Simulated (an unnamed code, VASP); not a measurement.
# ZrS2 in two plane-wave programs, part 2 of 2

Wanted: the spread between two codes on one cell, functional and k mesh. The structure shown is the end of the unnamed-code relaxation below.

VASP 6.6.1 and the unnamed code.

So far: The starting structure; the unnamed code: relaxation, PBEsol.

## Step 3: VASP: single point, PBEsol

Level of this step: PBEsol; plane waves and PAW (Zr_sv, S) (VASP).

The same cell, functional, mesh and smearing now go to VASP, with its own data sets.

Lines of VASP's logs that name or quote its potential files are left out.

File INCAR:

```
SYSTEM = ZrS2
PREC = Accurate
ENCUT = 500
EDIFF = 1E-06
NELM = 120
ISMEAR = -1
SIGMA = 0.02
LREAL = .FALSE.
ALGO = Normal
GGA = PS
NBANDS = 60
LASPH = .TRUE.
LORBIT = 11
LWAVE = .FALSE.
LCHARG = .FALSE.
ISIF = 2
GGA_COMPAT = .FALSE.
EFERMI = MIDGAP
KPAR = 2
```

File POSCAR:

```
ZrS2
1.0
    7.2674238196      0.0000000000      0.0000000000
   -3.6337119098      6.2937736478      0.0000000000
    0.0000000000      0.0000000000     17.8984500000
Zr S
4 8
Direct
    0.0000000000      0.0000000000      0.5000000000
    0.0000000000      0.5000000000      0.5000000000
    0.5000000000      0.0000000000      0.5000000000
    0.5000000000      0.5000000000      0.5000000000
    0.3333333329      0.1666666671      0.4191087599
    0.1666666671      0.3333333329      0.5808912401
    0.3333333329      0.6666666671      0.4191087599
    0.1666666671      0.8333333329      0.5808912401
    0.8333333329      0.1666666671      0.4191087599
    0.6666666671      0.3333333329      0.5808912401
    0.8333333329      0.6666666671      0.4191087599
    0.6666666671      0.8333333329      0.5808912401
```

File KPOINTS:

```
Automatic mesh
0
Gamma
5 5 2
0 0 0
```

Potentials, in the order of the species: Zr_sv and S (PBE family, release 64).

The run is started by

```console
> mpirun -np 2 vasp_std
```

Numbers of over 12 decimals in the logs are rounded to 6 here.

The program printed:

```text
[banner, memory and clock lines left out]
running    2 mpi-ranks, on    1 nodes
 distrk:  each k-point on    1 cores,    2 groups
 distr:  one band on    1 cores,    1 groups

 POSCAR found type information on POSCAR ZrS
 POSCAR found :  2 types and      12 ions
|                                                                             |
|               ----> ADVICE to this user running VASP <----                  |
|                                                                             |
|     You enforced a specific xc type in the INCAR file but a different       |
|     [... a line on the potential file left out ...]
|     I HOPE YOU KNOW WHAT YOU ARE DOING!                                     |
|                                                                             |

 LDA part: xc-table for (Slater+PW92), standard interpolation
 POSCAR, INCAR and KPOINTS ok, starting setup
 FFT: planning ... GRIDC
 FFT: planning ... GRID_SOFT
 FFT: planning ... GRID
 WAVECAR not read
 entering main loop
       N       E                     dE             d eps       ncg     rms          rms(c)
DAV:   1     0.975770983760E+03    0.97577E+03   -0.38995E+04  1336   0.123E+03
DAV:   2     0.262535733223E+02   -0.94952E+03   -0.92862E+03  1696   0.320E+02
DAV:   3    -0.893956537388E+02   -0.11565E+03   -0.11475E+03  1564   0.106E+02
DAV:   4    -0.976254765856E+02   -0.82298E+01   -0.82066E+01  2072   0.274E+01
DAV:   5    -0.980478979161E+02   -0.42242E+00   -0.42231E+00  1824   0.474E+00    0.341E+01
DAV:   6    -0.903432535799E+02    0.77046E+01   -0.24920E+01  1380   0.171E+01    0.162E+01
DAV:   7    -0.900807176015E+02    0.26254E+00   -0.39451E+00  1808   0.589E+00    0.544E+00
DAV:   8    -0.900869749537E+02   -0.62574E-02   -0.37476E-01  1628   0.212E+00    0.206E+00
DAV:   9    -0.900808328254E+02    0.61421E-02   -0.22961E-02  1624   0.677E-01    0.926E-01
DAV:  10    -0.900763897114E+02    0.44431E-02   -0.74326E-03  1572   0.326E-01    0.211E-01
DAV:  11    -0.900758394577E+02    0.55025E-03   -0.65217E-04  1768   0.733E-02    0.963E-02
DAV:  12    -0.900752645888E+02    0.57487E-03   -0.17527E-03  1436   0.101E-01    0.368E-02
DAV:  13    -0.900756177145E+02   -0.35313E-03   -0.47480E-04  1576   0.503E-02    0.444E-02
DAV:  14    -0.900765894856E+02   -0.97177E-03   -0.18898E-04  1404   0.473E-02    0.388E-02
DAV:  15    -0.900765825896E+02    0.68960E-05   -0.35877E-05  1208   0.166E-02    0.174E-02
DAV:  16    -0.900767020298E+02   -0.11944E-03   -0.48933E-05  1248   0.188E-02    0.160E-02
DAV:  17    -0.900767430127E+02   -0.40983E-04   -0.27106E-05  1172   0.129E-02    0.188E-02
DAV:  18    -0.900768305215E+02   -0.87509E-04   -0.37731E-06  1060   0.518E-03    0.628E-03
DAV:  19    -0.900769538766E+02   -0.12336E-03   -0.89936E-06  1084   0.697E-03    0.863E-03
DAV:  20    -0.900770254295E+02   -0.71553E-04   -0.58006E-06  1148   0.471E-03    0.451E-03
DAV:  21    -0.900770424559E+02   -0.17026E-04   -0.86705E-07   972   0.224E-03    0.153E-03
DAV:  22    -0.900770479542E+02   -0.54983E-05   -0.34791E-07   852   0.122E-03    0.181E-03
DAV:  23    -0.900770488687E+02   -0.91453E-06   -0.60715E-08   740   0.663E-04
   1 F= -.90077049E+02 E0= -.90077049E+02  d E =-.122602E-11
```

From OUTCAR (step 3):

```text
ion  position               nearest neighbor table
   1  0.000  0.000  0.500-   6 2.55  11 2.55   5 2.55  12 2.55   8 2.55   9 2.55   2 3.63   4 3.63
                             2 3.63   4 3.63   3 3.63   3 3.63
   2  0.000  0.500  0.500-   8 2.55   9 2.55   7 2.55  10 2.55   6 2.55  11 2.55   1 3.63   3 3.63
                             1 3.63   3 3.63   4 3.63   4 3.63
   3  0.500  0.000  0.500-   7 2.55  10 2.55   9 2.55   8 2.55   5 2.55  12 2.55   2 3.63   4 3.63
                             4 3.63   2 3.63   1 3.63   1 3.63
   4  0.500  0.500  0.500-   5 2.55  12 2.55  11 2.55   6 2.55   7 2.55  10 2.55   1 3.63   3 3.63
                             3 3.63   1 3.63   2 3.63   2 3.63
   5  0.333  0.167  0.419-   4 2.55   1 2.55   3 2.55
   6  0.167  0.333  0.581-   1 2.55   4 2.55   2 2.55
   7  0.333  0.667  0.419-   3 2.55   2 2.55   4 2.55
   8  0.167  0.833  0.581-   2 2.55   3 2.55   1 2.55
   9  0.833  0.167  0.419-   2 2.55   3 2.55   1 2.55
  10  0.667  0.333  0.581-   3 2.55   2 2.55   4 2.55
  11  0.833  0.667  0.419-   1 2.55   4 2.55   2 2.55
  12  0.667  0.833  0.581-   4 2.55   1 2.55   3 2.55

  LATTYP: Found a hexagonal cell.
 ALAT       =     7.2674238196
 C/A-ratio  =     2.4628328338

 Subroutine GETGRP returns: Found 12 space group operations
 (whereof 12 operations were pure point group operations)

The static configuration has the point symmetry D_3d.

 Found     10 irreducible k-points:

   k-points           NKPTS =     10   k-points in BZ     NKDIM =     10   number of bands    NBANDS=     60

   dimension x,y,z NGX =    54 NGY =   54 NGZ =  140
   dimension x,y,z NGXF=   108 NGYF=  108 NGZF=  280

   ENCUT  =  500.0 eV  36.75 Ry    6.06 a.u.  13.25 13.25 32.63*2*pi/ulx,y,z

   NELECT =      96.0000    total number of electrons

 k-points in reciprocal lattice and weights: Automatic mesh
   0.00000000  0.00000000  0.00000000       0.020
   0.20000000  0.00000000  0.00000000       0.120
   0.40000000 -0.00000000  0.00000000       0.120
   0.20000000  0.20000000  0.00000000       0.120
   0.40000000  0.20000000  0.00000000       0.120
   0.00000000  0.00000000  0.50000000       0.020
   0.20000000  0.00000000  0.50000000       0.120
   0.40000000 -0.00000000  0.50000000       0.120
   0.20000000  0.20000000  0.50000000       0.120
   0.40000000  0.20000000  0.50000000       0.120

 average (electrostatic) potential at core
       1 -86.2089       2 -86.2089       3 -86.2089       4 -86.2089       5 -93.1262
       6 -93.1262       7 -93.1262       8 -93.1262       9 -93.1262      10 -93.1262
      11 -93.1262      12 -93.1262

 E-fermi :  -2.2471

 k-point     1 :       0.0000    0.0000    0.0000
  band No.  band energies     occupation
    ...
     44      -3.7138      2.00000
     45      -3.7138      2.00000
     46      -3.6841      2.00000
     47      -2.7657      2.00000
     48      -2.7657      2.00000
     49      -1.7285      0.00000
     50      -1.7285      0.00000
     51      -1.7285      0.00000
     52      -1.1387      0.00000
     53      -1.1387      0.00000
    ...

 k-point     2 :       0.2000    0.0000    0.0000
  band No.  band energies     occupation
    ...
     44      -3.8909      2.00000
     45      -3.7423      2.00000
     46      -3.4689      2.00000
     47      -3.4129      2.00000
     48      -3.0600      2.00000
     49      -1.6565      0.00000
     50      -1.3608      0.00000
     51      -1.3608      0.00000
     52      -1.0618      0.00000
     53      -0.7778      0.00000
    ...

 k-point     3 :       0.4000   -0.0000    0.0000
  band No.  band energies     occupation
    ...
     44      -3.9213      2.00000
     45      -3.7342      2.00000
     46      -3.5021      2.00000
     47      -3.4537      2.00000
     48      -3.2072      2.00000
     49      -1.4737      0.00000
     50      -1.2152      0.00000
     51      -0.7164      0.00000
     52      -0.7164      0.00000
     53      -0.1689      0.00000
    ...

  Total        0.0191356      0.0191356      0.0635733      0.0000000     -0.0000000      0.0000000
  in kB        0.0374494      0.0374494      0.1244166      0.0000000     -0.0000000      0.0000000
  external PRESSURE =       0.0664385 kB  Pullay stress =       0.0000000 kB

  energy-cutoff  :      500.00
  volume of cell :      818.67
      direct lattice vectors                 reciprocal lattice vectors
     7.267423820  0.000000000  0.000000000     0.137600342  0.079443594  0.000000000
    -3.633711910  6.293773648  0.000000000     0.000000000  0.158887189  0.000000000
     0.000000000  0.000000000 17.898450000     0.000000000  0.000000000  0.055870760

 POSITION                                       TOTAL-FORCE (eV/Angst)
 -----------------------------------------------------------------------------------
      0.00000      0.00000      8.94923         0.000000      0.000000      0.000000
     -1.81686      3.14689      8.94923         0.000000      0.000000      0.000000
      3.63371      0.00000      8.94923         0.000000      0.000000      0.000000
      1.81686      3.14689      8.94923         0.000000      0.000000      0.000000
      1.81686      1.04896      7.50140        -0.000000     -0.000000     -0.014976
      0.00000      2.09792     10.39705        -0.000000      0.000000      0.014976
     -0.00000      4.19585      7.50140        -0.000000     -0.000000     -0.014976
     -1.81686      5.24481     10.39705        -0.000000     -0.000000      0.014976
      5.45057      1.04896      7.50140        -0.000000      0.000000     -0.014976
      3.63371      2.09792     10.39705         0.000000      0.000000      0.014976
      3.63371      4.19585      7.50140         0.000000     -0.000000     -0.014976
      1.81686      5.24481     10.39705         0.000000     -0.000000      0.014976
 -----------------------------------------------------------------------------------
    total drift:                                0.000000      0.000000     -0.000000

  FREE ENERGIE OF THE ION-ELECTRON SYSTEM (eV)
  ---------------------------------------------------
  free  energy   TOTEN  =       -90.0770488687 eV

  energy  without entropy=      -90.0770488687  energy(sigma->0) =      -90.07704887

 total charge
# of ion       s       p       d       tot
------------------------------------------
    1        2.178   6.025   1.472   9.675
    2        2.178   6.025   1.472   9.675
    3        2.178   6.025   1.472   9.675
    4        2.178   6.025   1.472   9.675
    5        1.339   2.400   0.000   3.739
    6        1.339   2.400   0.000   3.739
    7        1.339   2.400   0.000   3.739
    8        1.339   2.400   0.000   3.739
    9        1.339   2.400   0.000   3.739
   10        1.339   2.400   0.000   3.739
   11        1.339   2.400   0.000   3.739
   12        1.339   2.400   0.000   3.739
--------------------------------------------------
tot         19.423  43.303   5.888  68.613

[... 3 further parts left out ...]
```

The run ends at a pressure of 0.01 GPa, with forces up to 0.015 eV/Å.

## Step 4: Differences

Known differences besides the potentials themselves: the cutoff is 600 eV in the unnamed code and 500 eV in VASP; the unnamed code makes its cores anew for this functional, VASP keeps those of its PBE data sets; the unnamed code's pressure holds a Pulay correction, VASP's none. Total energies have different zeros and are not compared.

The two programs side by side:

```
              quantity  unnamed  VASP  difference
        pressure (GPa)    0.00   0.01       -0.01
gap on the k mesh (eV)   1.039  1.037      +0.002
```

The largest component of a force difference here is 16 meV/Å. A gap on the mesh is an upper bound, since the band edges may lie between its points. Where the cell holds vacuum, a pressure given here is an average over it and none of the material.

## Step 5: Results

```yaml
difference_in_gap_on_the_k_mesh_single_point_pbesol: 0.0020 eV
r_m_s_force_difference_single_point_pbesol: 7.8 meV/Å
```

What this shows: The r.m.s. force difference is 7.8 meV/Å (single point, PBEsol), within the 12 meV/Å picked in this series as the mark of a large difference. How closely two codes agree says nothing of how well the functional describes the real material.

[Lines on the potential files, build, host, timing and source positions are cut from VASP's logs without a mark.]

[Logs are printed without paths, hosts, clocks, repeated set-up lines and the standing remarks that a program may print on its own settings, such as how far it seeks lower states.]

[Hosts, paths, dates, database ids (printed as entryN), source tags and the programs' standing remarks are cut or masked in the printed files.]

[VASP runs that did not converge can be left out without a line of their own.]
